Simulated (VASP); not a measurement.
Computed with PBEsol GGA, VASP's PBE PAW potentials (set 64) (plane waves; VASP).

A VASP calculation is set up with these files.

POSCAR:
```
VN
1
    0.0000000000     2.0379174827     2.0379174827
    2.0379174827    -0.0000000000     2.0379174827
    2.0379174827     2.0379174827     0.0000000000
V N
1 1
Direct
  1.0000000000   0.0000000000   1.0000000000
  0.5000000000   0.5000000000   0.5000000000
```

INCAR:
```
ALGO = Normal
EDIFF = 1E-6
EDIFFG = -0.01
ENCUT = 530
GGA = PS
IBRION = 2
ISIF = 3
ISMEAR = 1
LASPH = .TRUE.
LCHARG = .FALSE.
LMAXMIX = 4
LREAL = .FALSE.
LWAVE = .FALSE.
NELM = 100
NSW = 60
PREC = Accurate
SIGMA = 0.1
SYSTEM = VN
```

**KPOINTS**
```
Automatic mesh
0
Gamma
14 14 14
0 0 0
```

POTCAR, in this order: V_sv N (PBE.64 set). Program: vasp_std.

Q: What will the output report for the number of irreducible k-points (NKPTS), largest plane-wave count, number of space-group operations, FFT grid (NGX, NGY, NGZ)?

A: 
The number of irreducible k-points (NKPTS) comes out as 104, the largest plane-wave count is 489 and the number of space-group operations comes out as 48. The FFT grid (NGX, NGY, NGZ) is 24 × 24 × 24.

The compound is VN in the rock salt structure, which distorts at low temperature. It was relaxed first. The start is the result of an earlier pass. The run is not spin-polarised, so no magnetic state was tried. VASP warned that the highest band is occupied, so more bands are needed.
